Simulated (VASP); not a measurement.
Given:

```xyz
3
Lattice="0.0000 2.7839 2.7839 2.7839 0.0000 2.7839 2.7839 2.7839 0.0000" Properties=species:S:1:pos:R:3 pbc="T T T"
Li     1.3919     1.3919     1.3919
Li     4.1758     4.1758     4.1758
S      0.0000     0.0000     0.0000
```

Calculation: LDA (Ceperley-Alder, Perdew-Zunger), VASP's LDA PAW potentials (set 64) (plane waves; VASP 6.6.1). Run with 520 eV cut-off, 9×9×9 Γ-centred mesh, Gaussian smearing of 0.010 eV, potentials Li_sv S.

Predict the energy per atom (σ→0).

```json
{
 "energy per atom (σ→0)": "-4338 meV/atom"
}
```

The absolute energy has meaning only against runs of the same code, potentials and settings.

The compound is Li2S in the antifluorite structure. It was relaxed first, which changed the volume by -8 %.
